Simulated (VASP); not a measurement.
# YCu (Fm-3m) in VASP: single point with r2SCAN

Aim: the single point of YCu with r2SCAN.

Program: VASP 6.6.1. These are calculated values, not measurements. Logs are shortened: lines on timing, memory, paths and dates and some standing lists are left out, and cuts for length are marked.

### 1 The cell of the first run

It takes space group Fm-3m (No. 225, cubic). The conventional cell has a = 5.052 Å, b = 5.052 Å, c = 5.052 Å, α = 90.00°, β = 90.00°, γ = 90.00°. Cu (site symmetry m-3m) has 6 Y at 2.53 Å within 3.3 Å. Within 3.3 Å of Y (site symmetry m-3m) lie 6 Cu at 2.53 Å.

### 2 Single point, r2SCAN

POSCAR reads:

```
YCu
1.0
    0.0000000000      2.5260620000      2.5260620000
    2.5260620000      0.0000000000      2.5260620000
    2.5260620000      2.5260620000      0.0000000000
Cu Y
1 1
Direct
    0.0000000000      0.0000000000      0.0000000000
    0.5000000000      0.5000000000      0.5000000000
```

INCAR.step1 reads:

```
ALGO = Normal ; EDIFF = 1E-5
ENCUT = 660 ; GGA = PE
GGA_COMPAT = F ; ISMEAR = -1
LASPH = T ; LCHARG = F
LREAL = F ; LWAVE = T
NBANDS = 18 ; NELM = 120
PREC = Accurate ; SIGMA = 0.1
```

INCAR.step2 reads:

```
ALGO = Normal ; EDIFF = 1E-6
ENCUT = 660 ; GGA_COMPAT = F
ISIF = 2 ; ISMEAR = -1
ISTART = 1 ; LASPH = T
LCHARG = T ; LELF = T
LMIXTAU = T ; LREAL = F
LVHAR = T ; LWAVE = F
METAGGA = R2SCAN ; NBANDS = 18
NELM = 120 ; PREC = Accurate
SIGMA = 0.1
```

KPOINTS reads:

```
k-points
0
Gamma
  6 6 6
```

Potentials or basis: VASP PAW PBE potentials, release 64 (Cu, Y_sv).

Launch:

```bash
$ cat potpaw_PBE.64/Cu/POTCAR potpaw_PBE.64/Y_sv/POTCAR > POTCAR
$ cp INCAR.step1 INCAR
$ mpirun -np 1 vasp_std > vasp.out
$ cp INCAR.step2 INCAR
$ mpirun -np 1 vasp_std > vasp.out
```

OUTCAR:

```text
EDIFF = 1E-6
   ENCUT = 660
   ISIF = 2
   ISMEAR = -1
   ISTART = 1
   LASPH = T
   LREAL = F
   METAGGA = R2SCAN
   NELM = 120
   PREC = Accurate

 ion  position               nearest neighbor table
   1  0.000  0.000  0.000-   2 2.53   2 2.53   2 2.53   2 2.53   2 2.53   2 2.53
   2  0.500  0.500  0.500-   1 2.53   1 2.53   1 2.53   1 2.53   1 2.53   1 2.53

  LATTYP: Found a face centered cubic cell.
 ALAT       =     5.0521240000

  Lattice vectors:

 A1 = (   0.0000000000,   2.5260620000,   2.5260620000)
 A2 = (   2.5260620000,   0.0000000000,   2.5260620000)
 A3 = (   2.5260620000,   2.5260620000,   0.0000000000)

Analysis of symmetry for initial positions (statically):
=====================================================================
 Subroutine PRICEL returns:
 Original cell was already a primitive cell.

 Routine SETGRP: Setting up the symmetry group for a
 face centered cubic supercell.

 Subroutine GETGRP returns: Found 48 space group operations
 (whereof 48 operations were pure point group operations)
 out of a pool of 48 trial point group operations.

The static configuration has the point symmetry O_h .

Analysis of symmetry for dynamics (positions and initial velocities):
=====================================================================
 Subroutine PRICEL returns:
 Original cell was already a primitive cell.

 Routine SETGRP: Setting up the symmetry group for a
 face centered cubic supercell.

 Subroutine GETGRP returns: Found 48 space group operations
 (whereof 48 operations were pure point group operations)
 out of a pool of 48 trial point group operations.

The dynamic configuration has the point symmetry O_h .

 Subroutine INISYM returns: Found 48 space group operations
 (whereof 48 operations are pure point group operations),
 and found     1 'primitive' translations

----------------------------------------------------------------------------------------

                                     Primitive cell

  volume of cell :      32.2375

  direct lattice vectors                    reciprocal lattice vectors
     0.000000000  2.526062000  2.526062000    -0.197936551  0.197936551  0.197936551
     2.526062000  0.000000000  2.526062000     0.197936551 -0.197936551  0.197936551
     2.526062000  2.526062000  0.000000000     0.197936551  0.197936551 -0.197936551

  length of vectors
     3.572391140  3.572391140  3.572391140     0.342836163  0.342836163  0.342836163

  position of ions in fractional coordinates (direct lattice)
     0.000000000  0.000000000  0.000000000
     0.500000000  0.500000000  0.500000000

  ion indices of the primitive-cell ions
   primitive index   ion index
                 1           1
                 2           2

----------------------------------------------------------------------------------------

 KPOINTS: k-points

Automatic generation of k-mesh.
 Grid dimensions read from file:
 generate k-points for:    6    6    6

 Generating k-lattice:

  Cartesian coordinates                     Fractional coordinates (reciprocal lattice)
    -0.032989425  0.032989425  0.032989425     0.166666667  0.000000000  0.000000000
     0.032989425 -0.032989425  0.032989425     0.000000000  0.166666667  0.000000000
     0.032989425  0.032989425 -0.032989425     0.000000000  0.000000000  0.166666667

  Length of vectors
     0.057139361  0.057139361  0.057139361

  Shift w.r.t. Gamma in fractional coordinates (k-lattice)
     0.000000000  0.000000000  0.000000000

 Subroutine IBZKPT returns following result:
 ===========================================

 Found     16 irreducible k-points:

 Following reciprocal coordinates:
            Coordinates               Weight
  0.000000  0.000000  0.000000      1.000000
  0.166667  0.000000  0.000000      8.000000
  0.333333  0.000000  0.000000      8.000000
  0.500000  0.000000  0.000000      4.000000
  0.166667  0.166667  0.000000      6.000000
  0.333333  0.166667  0.000000     24.000000
[... 8 lines left out ...]
 -0.333333  0.333333  0.166667     24.000000
 -0.333333  0.500000  0.166667     12.000000
   k-points           NKPTS =     16   k-points in BZ     NKDIM =     16   number of bands    NBANDS=     18
   number of dos      NEDOS =    301   number of ions     NIONS =      2
   total plane-waves  NPLWV =  27000
   dimension x,y,z NGX =    30 NGY =   30 NGZ =   30
   dimension x,y,z NGXF=    60 NGYF=   60 NGZF=   60
   ions per type =               1   1
   NGX,Y,Z   is equivalent  to a cutoff of  13.96, 13.96, 13.96 a.u.
   NGXF,Y,Z  is equivalent  to a cutoff of  27.92, 27.92, 27.92 a.u.
 SYSTEM =  unknown system
   PREC   = accura    normal or accurate (medium, high low for compatibility)
   ISTART =      1    job   : 0-new  1-cont  2-samecut
   ICHARG =      0    charge: 1-file 2-atom 10-const
   ISPIN  =      1    spin polarized calculation?
   LNONCOLLINEAR =      F non collinear calculations
   LSORBIT =      F    spin-orbit coupling
   LASPH  =      T    aspherical Exc in radial PAW
   ENCUT  =  660.0 eV  48.51 Ry    6.96 a.u.   7.48  7.48  7.48*2*pi/ulx,y,z
   NELM   =    120;   NELMIN=  2; NELMDL=  0     # of ELM steps
   EDIFF  = 0.1E-05   stopping-criterion for ELM
   LREAL  =      F    real-space projection
   EDIFFG = 0.1E-04   stopping-criterion for IOM
   NSW    =      0    number of steps for IOM
   IBRION =     -1    ionic relax: 0-MD 1-quasi-New 2-CG
   NFREE  =      0    steps in history (QN), initial steepest desc. (CG)
   ISIF   =      2    stress and relaxation
   ISYM   =      2    0-nonsym 1-usesym 2-fastsym
   POTIM  = 0.5000    time-step for ionic-motion
   TEBEG  =    0.0;   TEEND  =   0.0 temperature during run
   PSTRESS=    0.0 pullay stress
   NELECT =      22.0000    total number of electrons
   NUPDOWN=      -1.0000    fix difference up-down
   EMIN   =  10.00;   EMAX   =-10.00  energy-range for DOS
   EFERMI =   0.00;   METHOD = LEGACY
   ISMEAR =    -1;   SIGMA  =   0.10  broadening in eV -4-tet -1-fermi 0-gaus
   EFERMI_NEDOS =   21; number of points for ismear=-14 and -15
   IALGO  =     38    algorithm
   IMIX   =      4    mixing-type and parameters
     AMIX     =   0.40;   BMIX     =  1.00
     AMIX_MAG =   1.60;   BMIX_MAG =  1.00
  volume/ion in A,a.u.               =      16.12       108.77
  Fermi-wavevector in a.u.,A,eV,Ry     =   1.441324  2.723708 28.264959  2.077416
  Thomas-Fermi vector in A             =   2.559969
   LORBIT       =      0    0 simple, 1 ext, 2 COOP (PROOUT), +10 PAW based schemes
   METAGGA = R2SCAN    functional components
   LHFCALC =     F    Hartree Fock is set to
   AEXX    =    0.0000 exact exchange contribution
   IVDW    =     0    specifies the selected vdW correction
   LEPSILON=     F    determine dielectric tensor
   LRPA    =     F    only Hartree local field effects (RPA)
 non-spin polarized calculation
  energy-cutoff  :      660.00
  volume of cell :       32.24
 maximum number of plane-waves:      1258
 NGX is ok and might be reduce to    30
   NGX = 15   NGY = 15   NGZ = 15

 number of electron      22.0000007 magnetization

 Free energy of the ion-electron system (eV)
  ---------------------------------------------------
  ext. energy  EPLUGINS =         0.00000000
  ---------------------------------------------------
  free energy    TOTEN  =       -29.43129764 eV

  energy without entropy =      -29.37006665  energy(sigma->0) =      -29.40068214

 E-fermi :   6.8732     XC(G=0): -12.7632

 val. band max:        6.7293771686   @ k =  -0.3333   0.5000   0.1667
 cond. band min:       6.9013474453   @ k =  -0.3333   0.3333   0.1667
 fundamental gap:      0.1719702767
 Fermi energy:         6.8732136278

 k-point     1 :       0.0000    0.0000    0.0000
  band No.  band energies     occupation
      1     -36.5632      2.00000
      2     -15.7577      2.00000
      3     -15.7577      2.00000
      4     -15.7577      2.00000
      5      -0.7102      2.00000
      6       1.4335      2.00000
[... 10 lines left out ...]
     17      15.3728      0.00000
     18      15.3728      0.00000

 k-point     2 :       0.1667    0.0000    0.0000
  band No.  band energies     occupation
      1     -36.5399      2.00000
      2     -15.9748      2.00000
      3     -15.7933      2.00000
      4     -15.7933      2.00000
      5       0.0420      2.00000
      6       1.6201      2.00000
[... 10 lines left out ...]
     17      16.9909      0.00000
     18      17.7321      0.00000

 k-point     3 :       0.3333    0.0000    0.0000
  band No.  band energies     occupation
      1     -36.4930      2.00000
      2     -16.3815      2.00000
      3     -15.8634      2.00000
      4     -15.8634      2.00000
      5       1.7496      2.00000
      6       1.8418      2.00000
[... 10 lines left out ...]
     17      17.6656      0.00000
     18      21.1191      0.00000

 k-point     4 :       0.5000    0.0000    0.0000
  band No.  band energies     occupation
      1     -36.4694      2.00000
      2     -16.5732      2.00000
      3     -15.8979      2.00000
      4     -15.8979      2.00000
      5       1.8830      2.00000
      6       2.1768      2.00000
[... 10 lines left out ...]
     17      15.4912      0.00000
     18      19.5265      0.00000

 k-point     5 :       0.1667    0.1667    0.0000
  band No.  band energies     occupation
      1     -36.5327      2.00000
      2     -15.9873      2.00000
      3     -15.8271      2.00000
      4     -15.8271      2.00000
      5       0.1872      2.00000
      6       1.4100      2.00000
[... 10 lines left out ...]
     17      16.3352      0.00000
     18      17.3464      0.00000

 k-point     6 :       0.3333    0.1667    0.0000
  band No.  band energies     occupation
      1     -36.4948      2.00000
      2     -16.2689      2.00000
      3     -15.9078      2.00000
      4     -15.8955      2.00000
      5       1.2960      2.00000
      6       1.4057      2.00000
[... 10 lines left out ...]
     17      17.8752      0.00000
     18      18.6397      0.00000

 k-point     7 :       0.5000    0.1667    0.0000
  band No.  band energies     occupation
      1     -36.4638      2.00000
      2     -16.4821      2.00000
      3     -16.0015      2.00000
      4     -15.9300      2.00000
      5       1.6922      2.00000
      6       2.0487      2.00000
[... 10 lines left out ...]
     17      17.1127      0.00000
     18      18.4979      0.00000

 k-point     8 :      -0.3333    0.1667    0.0000
  band No.  band energies     occupation
      1     -36.4711      2.00000
      2     -16.4293      2.00000
      3     -16.0140      2.00000
      4     -15.8971      2.00000
      5       1.7884      2.00000
      6       1.8054      2.00000
[... 10 lines left out ...]
     17      17.4551      0.00000
     18      18.1709      0.00000

 k-point     9 :      -0.1667    0.1667    0.0000
  band No.  band energies     occupation
      1     -36.5093      2.00000
      2     -16.1820      2.00000
      3     -15.9085      2.00000
      4     -15.8288      2.00000
      5       0.9782      2.00000
      6       1.6135      2.00000
[... 10 lines left out ...]
     17      16.5471      0.00000
     18      18.8001      0.00000

 k-point    10 :       0.3333    0.3333    0.0000
  band No.  band energies     occupation
      1     -36.4746      2.00000
      2     -16.3354      2.00000
      3     -15.9605      2.00000
      4     -15.9605      2.00000
      5       1.0216      2.00000
      6       1.4188      2.00000
[... 10 lines left out ...]
     17      15.7690      0.00000
     18      18.8830      0.00000

 k-point    11 :       0.5000    0.3333    0.0000
  band No.  band energies     occupation
      1     -36.4526      2.00000
      2     -16.4029      2.00000
      3     -16.0885      2.00000
      4     -15.9933      2.00000
      5       1.1110      2.00000
      6       1.8581      2.00000
[... 10 lines left out ...]
     17      15.7705      0.00000
     18      17.8525      0.00000

 k-point    12 :      -0.3333    0.3333    0.0000
  band No.  band energies     occupation
      1     -36.4509      2.00000
      2     -16.3069      2.00000
      3     -16.2630      2.00000
      4     -15.9621      2.00000
      5       1.5903      2.00000
      6       1.9172      2.00000
[... 10 lines left out ...]
     17      16.6626      0.00000
     18      18.3666      0.00000

 k-point    13 :       0.5000    0.5000    0.0000
  band No.  band energies     occupation
      1     -36.4470      2.00000
      2     -16.4619      2.00000
      3     -16.0246      2.00000
      4     -16.0246      2.00000
      5       0.8279      2.00000
      6       1.7372      2.00000
[... 10 lines left out ...]
     17      13.2417      0.00000
     18      16.9768      0.00000

 k-point    14 :       0.5000    0.3333    0.1667
  band No.  band energies     occupation
      1     -36.4655      2.00000
      2     -16.3613      2.00000
      3     -16.0645      2.00000
      4     -15.9529      2.00000
      5       1.4239      2.00000
      6       1.6801      2.00000
[... 10 lines left out ...]
     17      15.9384      0.00000
     18      18.6340      0.00000

 k-point    15 :      -0.3333    0.3333    0.1667
  band No.  band energies     occupation
      1     -36.4509      2.00000
      2     -16.3688      2.00000
      3     -16.1647      2.00000
      4     -15.9986      2.00000
      5       1.7743      2.00000
      6       1.7849      2.00000
[... 10 lines left out ...]
     17      16.9331      0.00000
     18      18.1157      0.00000

 k-point    16 :      -0.3333    0.5000    0.1667
  band No.  band energies     occupation
      1     -36.4453      2.00000
      2     -16.3579      2.00000
      3     -16.1395      2.00000
      4     -16.0678      2.00000
      5       1.2884      2.00000
      6       1.8440      2.00000
[... 10 lines left out ...]
     17      15.0223      0.00000
     18      17.7277      0.00000

------------------------ aborting loop because EDIFF is reached ----------------------------------------

  FORCE on cell =-STRESS in cart. coord.  units (eV):
  Direction    XX          YY          ZZ          XY          YZ          ZX
  --------------------------------------------------------------------------------------
  -------------------------------------------------------------------------------------
  Total       10.1986433     10.1986433     10.1986433     -0.0000000     -0.0000000      0.0000000
  in kB      506.8634472    506.8634472    506.8634472     -0.0000000     -0.0000000      0.0000000
  external PRESSURE =     506.8634472 kB  Pullay stress =       0.0000000 kB

 VOLUME and BASIS-vectors are now :
 -----------------------------------------------------------------------------
  energy-cutoff  :      660.00
  volume of cell :       32.24
      direct lattice vectors                 reciprocal lattice vectors
     0.000000000  2.526062000  2.526062000    -0.197936551  0.197936551  0.197936551
     2.526062000  0.000000000  2.526062000     0.197936551 -0.197936551  0.197936551
     2.526062000  2.526062000  0.000000000     0.197936551  0.197936551 -0.197936551

 POSITION                                       TOTAL-FORCE (eV/Angst)
 -----------------------------------------------------------------------------------
      0.00000      0.00000      0.00000         0.000000      0.000000      0.000000
      2.52606      2.52606      2.52606        -0.000000     -0.000000     -0.000000
 -----------------------------------------------------------------------------------
    total drift:                               -0.000000      0.000000      0.000000

  FREE ENERGIE OF THE ION-ELECTRON SYSTEM (eV)
  ---------------------------------------------------
  free  energy   TOTEN  =       -29.4312976365 eV

  energy  without entropy=      -29.3700666507  energy(sigma->0) =      -29.40068214
```

Wall time 64 s (1 thread of Intel Xeon Platinum 8375C at 2.90GHz (Ice Lake), shared host); peak memory 0.2 GiB.

Results:

```
Free energy            : -29.4313 eV
Pressure               : 50.7 GPa
Band gap on the k mesh : zero (band 11 reaches 9.71 eV, above the bottom of band 12 at 6.65 eV)
```

Levels at points of the mesh, in eV from the Fermi level:
| k point | band 8 | band 9 | band 10 | band 11 | band 12 | band 13 | band 14 | band 15 |
| --- | --- | --- | --- | --- | --- | --- | --- | --- |
| (0.00, 0.00, 0.00) | -5.27 | -5.27 | -5.27 | 2.84 | 2.84 | 2.84 | 5.02 | 5.02 |
| (0.50, 0.00, 0.00) | -4.52 | -4.52 | -3.72 | -1.66 | 0.10 | 0.10 | 5.38 | 5.38 |
| (0.50, 0.50, 0.00) | -4.49 | -4.47 | -4.47 | 0.07 | 0.66 | 5.09 | 5.09 | 6.32 |

Caveat: the PAW data sets were made with another functional, which shifts forces and pressure a little.
